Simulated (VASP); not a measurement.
# Al32SbN31 (a cell with a defect) in VASP: single point with r2SCAN

Aim: the single point of Al32SbN31 (a cell with a defect) with r2SCAN.

All numbers are computed with VASP 6.6.1; they aren't measurements. Logs are shortened: lines on timing, memory, paths and dates and some standing lists are left out, and cuts for length are marked.

## Step 1: The cell of the first run

The cell holds a defect, 64 atoms: a = 8.755 Å, b = 8.755 Å, c = 8.755 Å, α = 90.00°, β = 90.00°, γ = 90.00°.

## Step 2: Single point, r2SCAN

File POSCAR:

```
Al32SbN31
1.0
    8.7554440000      0.0000000000      0.0000000000
    0.0000000000      8.7554440000      0.0000000000
    0.0000000000      0.0000000000      8.7554440000
Al N Sb
32 31 1
Direct
    0.9999660000      0.0002430000      0.0004680000
    0.0052060000      0.0055620000      0.4983820000
    0.0051530000      0.4982140000      0.0056620000
    0.9999730000      0.4998440000      0.5000430000
    0.4978500000      0.0054920000      0.0056430000
    0.4995050000      0.0003360000      0.5000510000
    0.4995160000      0.4998580000      0.0005160000
    0.4699480000      0.4702940000      0.4704670000
    0.2490500000      0.2493890000      0.0005650000
    0.2439080000      0.2442520000      0.4984510000
    0.2438050000      0.7513970000      0.0056870000
    0.2491070000      0.7498960000      0.5000780000
    0.7511440000      0.2441400000      0.0057250000
    0.7495570000      0.2494200000      0.5000850000
    0.7494840000      0.7498020000      0.0004660000
    0.7790580000      0.7794080000      0.4703810000
    0.2490380000      0.0003360000      0.2495510000
    0.2437900000      0.0055560000      0.7515860000
    0.2438780000      0.4982840000      0.2444130000
    0.2490830000      0.4998170000      0.7500670000
    0.7511090000      0.0056410000      0.2442970000
    0.7494430000      0.0002120000      0.7499860000
    0.7495350000      0.4998210000      0.2496420000
    0.7789340000      0.4702930000      0.7794440000
    0.0000630000      0.2494180000      0.2495520000
    0.0052530000      0.2440890000      0.7516320000
    0.0052820000      0.7513890000      0.2442850000
    0.9998810000      0.7497710000      0.7499580000
    0.4978820000      0.2441700000      0.2443380000
    0.4995440000      0.2494570000      0.7501450000
    0.4995360000      0.7499030000      0.2496310000
    0.4699260000      0.7792330000      0.7795120000
    0.1246800000      0.1250160000      0.1251940000
    0.1247090000      0.1250360000      0.6252090000
    0.1246720000      0.6250830000      0.1251060000
    0.1246940000      0.6250130000      0.6251790000
    0.6247300000      0.1250060000      0.1250350000
    0.6246580000      0.1250290000      0.6252040000
    0.6246860000      0.6250240000      0.1252210000
    0.3734310000      0.3737820000      0.1248170000
    0.3643940000      0.3647550000      0.6249600000
    0.3734100000      0.8763360000      0.1256140000
    0.3642660000      0.8854820000      0.6255430000
    0.8760420000      0.3737580000      0.1256320000
    0.8852140000      0.3645790000      0.6255450000
    0.8759050000      0.8762210000      0.1246660000
    0.8850060000      0.8853710000      0.6249080000
    0.3734570000      0.1245930000      0.3739450000
    0.3733820000      0.1255430000      0.8764780000
    0.3643420000      0.6248480000      0.3648490000
    0.3643220000      0.6252890000      0.8856600000
    0.8760110000      0.1255470000      0.3739010000
    0.8759040000      0.1244270000      0.8763670000
    0.8852090000      0.6253120000      0.3647300000
    0.8849670000      0.6248170000      0.8854670000
    0.1243430000      0.3738140000      0.3739440000
    0.1251630000      0.3737520000      0.8764820000
    0.1251500000      0.8763190000      0.3739230000
    0.1241420000      0.8762200000      0.8763470000
    0.6244820000      0.3646350000      0.3648090000
    0.6250090000      0.3646660000      0.8856730000
    0.6250090000      0.8855860000      0.3647460000
    0.6244730000      0.8852830000      0.8854550000
    0.6245990000      0.6249070000      0.6249220000
```

File INCAR.step1:

```
SYSTEM = Al32SbN31
PREC = Accurate
ENCUT = 520
ISMEAR = -1
SIGMA = 0.05
LREAL = Auto
LASPH = .TRUE.
NELM = 80
NBANDS = 166
ISYM = 0
GGA = PE
ALGO = Normal
EDIFF = 1E-4
LWAVE = .TRUE.
LCHARG = .FALSE.
```

File INCAR.step2:

```
SYSTEM = Al32SbN31
PREC = Accurate
ENCUT = 520
EDIFF = 1E-6
ISMEAR = -1
SIGMA = 0.05
LREAL = Auto
LASPH = .TRUE.
NELM = 80
ALGO = Normal
ISIF = 2
LWAVE = .FALSE.
LCHARG = .FALSE.
METAGGA = R2SCAN
LMIXTAU = .TRUE.
NBANDS = 166
ISYM = 0
ISTART = 1
```

File KPOINTS:

```
Automatic mesh
0
Gamma
  1 1 1
  0.25 0.25 0.25
```

Potentials or basis: VASP PAW PBE potentials, release 64 (Al, N, Sb).

Launch:

```console
cat potpaw_PBE.64/Al/POTCAR potpaw_PBE.64/N/POTCAR potpaw_PBE.64/Sb/POTCAR > POTCAR
cp INCAR.step1 INCAR
mpirun -np 1 vasp_std > vasp.out
cp INCAR.step2 INCAR
mpirun -np 1 vasp_std > vasp.out
```

OUTCAR:

```text
SYSTEM = Al32SbN31
   PREC = Accurate
   ENCUT = 520
   EDIFF = 1E-6
   ISMEAR = -1
   LREAL = Auto
   LASPH = .TRUE.
   NELM = 80
   ISIF = 2
   METAGGA = R2SCAN
   ISYM = 0
   ISTART = 1

 ion  position               nearest neighbor table
   1  1.000  0.000  0.000-  46 1.88  59 1.88  53 1.88  33 1.89  27 3.05  26 3.05  11 3.05  21 3.05
                            18 3.05  13 3.05  17 3.08   9 3.08  25 3.08  15 3.10  28 3.10  22 3.10
   2  0.005  0.006  0.498-  34 1.85  47 1.86  58 1.89  52 1.89  16 2.81  10 2.96  26 3.05  18 3.05
                            17 3.05  25 3.05  14 3.09  12 3.09  28 3.14  22 3.14  21 3.15  27 3.15
   3  0.005  0.498  0.006-  35 1.85  55 1.86  44 1.89  57 1.89  24 2.81  19 2.96  27 3.05  11 3.05
                            25 3.05   9 3.05  20 3.09  23 3.09  15 3.14  28 3.14  13 3.15  26 3.15
   4  1.000  0.500  0.500-  36 1.90  45 1.90  54 1.90  56 1.90  20 3.09  12 3.09  10 3.09  19 3.09
                            28 3.09  23 3.10  14 3.10  25 3.10  24 3.13  16 3.13  27 3.14  26 3.14
   5  0.498  0.005  0.006-  37 1.85  63 1.86  42 1.89  49 1.89  32 2.81  29 2.96  21 3.05  13 3.05
                             9 3.05  17 3.05  30 3.09  31 3.09  22 3.14  15 3.14  18 3.15  11 3.15
   6  0.500  0.000  0.500-  38 1.90  62 1.90  43 1.90  48 1.90  14 3.09  30 3.09  10 3.09  29 3.09
                            22 3.09  12 3.10  31 3.10  17 3.10  16 3.13  32 3.13  18 3.14  21 3.14
   7  0.500  0.500  0.001-  39 1.90  51 1.90  61 1.90  40 1.90  23 3.09  31 3.09  29 3.09  19 3.09
                            15 3.09  30 3.10  20 3.10   9 3.10  32 3.13  24 3.13  11 3.14  13 3.14
   8  0.470  0.470  0.470-  41 1.88  50 1.88  60 1.88  64 2.34  10 2.81  19 2.81  29 2.81  23 3.13
                            12 3.13  31 3.13  20 3.13  14 3.13  30 3.13
   9  0.249  0.249  0.001-  49 1.88  57 1.88  40 1.89  33 1.89  29 3.05   5 3.05   3 3.05  26 3.05
                            19 3.05  18 3.05  25 3.08  17 3.08   1 3.08  30 3.10  20 3.10   7 3.10
  10  0.244  0.244  0.498-  34 1.85  41 1.86  56 1.89  48 1.89   8 2.81   2 2.96  18 3.05  26 3.05
                            25 3.05  17 3.05   6 3.09   4 3.09  20 3.14  30 3.14  19 3.15  29 3.15
  11  0.244  0.751  0.006-  35 1.85  51 1.85  59 1.89  42 1.89  32 2.81  27 2.95  19 3.05   3 3.05
                             1 3.05  17 3.05  28 3.09  31 3.09  20 3.14   7 3.14   5 3.15  18 3.15
[... 72 lines left out ...]
  63  0.624  0.885  0.885-   5 1.86  32 1.89  22 1.90  15 1.90
  64  0.625  0.625  0.625-  24 2.34  16 2.34  32 2.34   8 2.34

IMPORTANT INFORMATION: All symmetrisations will be switched off!
NOSYMM: (Re-)initialisation of all symmetry stuff for point group C_1.

----------------------------------------------------------------------------------------

                                     Primitive cell

  volume of cell :     671.1731

  direct lattice vectors                    reciprocal lattice vectors
     8.755444000  0.000000000  0.000000000     0.114214653  0.000000000  0.000000000
     0.000000000  8.755444000  0.000000000     0.000000000  0.114214653  0.000000000
     0.000000000  0.000000000  8.755444000     0.000000000  0.000000000  0.114214653

  length of vectors
     8.755444000  8.755444000  8.755444000     0.114214653  0.114214653  0.114214653

  position of ions in fractional coordinates (direct lattice)
     0.999966000  0.000243000  0.000468000
     0.005206000  0.005562000  0.498382000
     0.005153000  0.498214000  0.005662000
     0.999973000  0.499844000  0.500043000
     0.497850000  0.005492000  0.005643000
     0.499505000  0.000336000  0.500051000
[... 56 lines left out ...]
     0.624473000  0.885283000  0.885455000
     0.624599000  0.624907000  0.624922000

  ion indices of the primitive-cell ions
   primitive index   ion index
                 1           1
                 2           2
                 3           3
                 4           4
                 5           5
                 6           6
[... 56 lines left out ...]
                63          63
                64          64

----------------------------------------------------------------------------------------

 KPOINTS: Automatic mesh

Automatic generation of k-mesh.
 Grid dimensions read from file:
 generate k-points for:    1    1    1

 Generating k-lattice:

  Cartesian coordinates                     Fractional coordinates (reciprocal lattice)
     0.114214653  0.000000000  0.000000000     1.000000000  0.000000000  0.000000000
     0.000000000  0.114214653  0.000000000     0.000000000  1.000000000  0.000000000
     0.000000000  0.000000000  0.114214653     0.000000000  0.000000000  1.000000000

  Length of vectors
     0.114214653  0.114214653  0.114214653

  Shift w.r.t. Gamma in fractional coordinates (k-lattice)
     0.250000000  0.250000000  0.250000000

 Subroutine IBZKPT returns following result:
 ===========================================

 Found      4 irreducible k-points:

 Following reciprocal coordinates:
            Coordinates               Weight
  0.250000  0.250000  0.250000      2.000000
 -0.250000  0.250000  0.250000      2.000000
 -0.250000 -0.250000  0.250000      2.000000
  0.250000 -0.250000  0.250000      2.000000
   k-points           NKPTS =      4   k-points in BZ     NKDIM =      4   number of bands    NBANDS=    166
   number of dos      NEDOS =    301   number of ions     NIONS =     64
   total plane-waves  NPLWV = 343000
   dimension x,y,z NGX =    70 NGY =   70 NGZ =   70
   dimension x,y,z NGXF=   140 NGYF=  140 NGZF=  140
   ions per type =              32  31   1
   NGX,Y,Z   is equivalent  to a cutoff of  13.29, 13.29, 13.29 a.u.
   NGXF,Y,Z  is equivalent  to a cutoff of  26.58, 26.58, 26.58 a.u.
 SYSTEM =  Al32SbN31
   PREC   = accura    normal or accurate (medium, high low for compatibility)
   ISTART =      1    job   : 0-new  1-cont  2-samecut
   ICHARG =      0    charge: 1-file 2-atom 10-const
   ISPIN  =      1    spin polarized calculation?
   LNONCOLLINEAR =      F non collinear calculations
   LSORBIT =      F    spin-orbit coupling
   LASPH  =      T    aspherical Exc in radial PAW
   ENCUT  =  520.0 eV  38.22 Ry    6.18 a.u.  16.28 16.28 16.28*2*pi/ulx,y,z
   NELM   =     80;   NELMIN=  2; NELMDL=  0     # of ELM steps
   EDIFF  = 0.1E-05   stopping-criterion for ELM
   LREAL  =      T    real-space projection
   EDIFFG = 0.1E-04   stopping-criterion for IOM
   NSW    =      0    number of steps for IOM
   IBRION =     -1    ionic relax: 0-MD 1-quasi-New 2-CG
   NFREE  =      0    steps in history (QN), initial steepest desc. (CG)
   ISIF   =      2    stress and relaxation
   ISYM   =      0    0-nonsym 1-usesym 2-fastsym
   POTIM  = 0.5000    time-step for ionic-motion
   TEBEG  =    0.0;   TEEND  =   0.0 temperature during run
   PSTRESS=    0.0 pullay stress
   NELECT =     256.0000    total number of electrons
   NUPDOWN=      -1.0000    fix difference up-down
   EMIN   =  10.00;   EMAX   =-10.00  energy-range for DOS
   EFERMI =   0.00;   METHOD = LEGACY
   ISMEAR =    -1;   SIGMA  =   0.05  broadening in eV -4-tet -1-fermi 0-gaus
   EFERMI_NEDOS =   21; number of points for ismear=-14 and -15
   IALGO  =     38    algorithm
   IMIX   =      4    mixing-type and parameters
     AMIX     =   0.40;   BMIX     =  1.00
     AMIX_MAG =   1.60;   BMIX_MAG =  1.00
  volume/ion in A,a.u.               =      10.49        70.77
  Fermi-wavevector in a.u.,A,eV,Ry     =   1.187253  2.243583 19.178363  1.409570
  Thomas-Fermi vector in A             =   2.323408
   LORBIT       =      0    0 simple, 1 ext, 2 COOP (PROOUT), +10 PAW based schemes
   METAGGA = R2SCAN    functional components
   LHFCALC =     F    Hartree Fock is set to
   AEXX    =    0.0000 exact exchange contribution
   IVDW    =     0    specifies the selected vdW correction
   LEPSILON=     F    determine dielectric tensor
   LRPA    =     F    only Hartree local field effects (RPA)
 non-spin polarized calculation
  energy-cutoff  :      520.00
  volume of cell :      671.17
 maximum number of plane-waves:     18052
 NGX is ok and might be reduce to    70
   NGX = 33   NGY = 33   NGZ = 33

 number of electron     255.9999980 magnetization

 Free energy of the ion-electron system (eV)
  ---------------------------------------------------
  ext. energy  EPLUGINS =         0.00000000
  ---------------------------------------------------
  free energy    TOTEN  =      -620.40328054 eV

  energy without entropy =     -620.40328054  energy(sigma->0) =     -620.40328054

 E-fermi :   8.8935     XC(G=0): -11.4882

 val. band max:        7.6408617143   @ k =  -0.2500  -0.2500   0.2500
 cond. band min:      10.1844594542   @ k =   0.2500  -0.2500   0.2500
 fundamental gap:      2.5435977399
 Fermi energy:         8.8935256026

 k-point     1 :       0.2500    0.2500    0.2500
  band No.  band energies     occupation
      1      -9.6460      2.00000
      2      -9.1232      2.00000
      3      -9.1229      2.00000
      4      -8.9718      2.00000
      5      -8.6266      2.00000
      6      -8.6264      2.00000
[... 561 lines left out ...]
    139      12.5008      0.00000
    140      12.5369      0.00000
 [bands above 140 left out]

------------------------ aborting loop because EDIFF is reached ----------------------------------------

  FORCE on cell =-STRESS in cart. coord.  units (eV):
  Direction    XX          YY          ZZ          XY          YZ          ZX
  --------------------------------------------------------------------------------------
  -------------------------------------------------------------------------------------
  Total       26.9642052     26.9673906     26.9742693     -0.4083728     -0.5265379     -0.5240994
  in kB       64.3670614     64.3746654     64.3910857     -0.9748388     -1.2569144     -1.2510934
  external PRESSURE =      64.3776042 kB  Pullay stress =       0.0000000 kB

 VOLUME and BASIS-vectors are now :
 -----------------------------------------------------------------------------
  energy-cutoff  :      520.00
  volume of cell :      671.17
      direct lattice vectors                 reciprocal lattice vectors
     8.755444000  0.000000000  0.000000000     0.114214653  0.000000000  0.000000000
     0.000000000  8.755444000  0.000000000     0.000000000  0.114214653  0.000000000
     0.000000000  0.000000000  8.755444000     0.000000000  0.000000000  0.114214653

 POSITION                                       TOTAL-FORCE (eV/Angst)
 -----------------------------------------------------------------------------------
      8.75515      0.00213      0.00410         0.008440      0.012630      0.005738
      0.04558      0.04870      4.36356         0.014608      0.013026      0.056003
      0.04512      4.36208      0.04957         0.018734      0.063481      0.011655
      8.75521      4.37636      4.37810         0.047217      0.004277     -0.001155
      4.35890      0.04808      0.04941         0.065243      0.016042      0.010465
      4.37339      0.00294      4.37817         0.004044      0.040704      0.001938
[... 56 lines left out ...]
      5.46754      7.75105      7.75255        -0.112894     -0.004975      0.002826
      5.46864      5.47134      5.47147        -0.003160      0.005404      0.002025
 -----------------------------------------------------------------------------------
    total drift:                                0.030064      0.017043      0.006504

  FREE ENERGIE OF THE ION-ELECTRON SYSTEM (eV)
  ---------------------------------------------------
  free  energy   TOTEN  =      -620.4032805395 eV

  energy  without entropy=     -620.4032805394  energy(sigma->0) =     -620.40328054
```

Run time: 47 min. Hardware: 1 thread of Intel Xeon Platinum 8375C at 2.90GHz (Ice Lake), shared host; peak memory 0.95 GiB.

What came out:

```
Free energy            : -620.4033 eV
Pressure               : 6.4 GPa
Largest force          : 0.157 eV/Å
Band gap on the k mesh : 2.54 eV
```

Forces in eV/Å, atoms in the order of the input:
```
Al   0.008  0.013  0.006
Al   0.015  0.013  0.056
Al   0.019  0.063  0.012
Al   0.047  0.004 -0.001
Al   0.065  0.016  0.010
Al   0.004  0.041  0.002
Al   0.005  0.003  0.046
Al   0.098  0.092  0.081
Al   0.032  0.037  0.007
Al   0.029  0.023  0.053
Al   0.032  0.029  0.006
Al  -0.007  0.044 -0.004
Al   0.022  0.034  0.000
Al   0.047 -0.001 -0.006
Al   0.046  0.048  0.034
Al  -0.045 -0.048  0.094
Al   0.036  0.011  0.035
Al   0.032  0.010  0.024
Al   0.025  0.063  0.016
Al  -0.003  0.007  0.042
Al   0.022  0.005  0.025
Al   0.051  0.040  0.041
Al   0.050  0.004 -0.010
Al  -0.036  0.098 -0.040
Al   0.009  0.036  0.038
Al   0.007  0.033  0.020
Al   0.003  0.029  0.031
Al   0.039  0.052  0.041
Al   0.065  0.028  0.029
Al  -0.001 -0.001  0.030
Al   0.001  0.048 -0.007
Al   0.107 -0.039 -0.051
N   -0.023 -0.026 -0.025
N   -0.024 -0.025 -0.046
N   -0.019 -0.058 -0.017
N   -0.018 -0.025 -0.018
N   -0.051 -0.022 -0.007
N   -0.021 -0.016 -0.018
N   -0.023 -0.025 -0.015
N   -0.047 -0.046 -0.013
N   -0.047 -0.054 -0.084
N   -0.048 -0.009 -0.031
N   -0.021 -0.022  0.021
N   -0.012 -0.048 -0.030
N   -0.029 -0.023  0.020
N    0.007  0.008  0.011
N   -0.003 -0.006 -0.099
N   -0.052 -0.008 -0.047
N   -0.045 -0.041 -0.001
N   -0.044 -0.094 -0.041
N   -0.033  0.022 -0.021
N   -0.005 -0.036 -0.043
N    0.007  0.011  0.013
N   -0.026  0.024 -0.018
N   -0.006 -0.111 -0.001
N   -0.017 -0.051 -0.045
N   -0.036 -0.050  0.000
N   -0.033 -0.005 -0.045
N    0.008  0.004  0.012
N   -0.098 -0.046 -0.037
N    0.026 -0.029 -0.019
N    0.023 -0.026 -0.021
N   -0.113 -0.005  0.003
Sb  -0.003  0.005  0.002
```

Caveat: the PAW data sets were made with another functional, which shifts forces and pressure a little; spin-orbit coupling is left out, which moves the levels of the heavy elements.
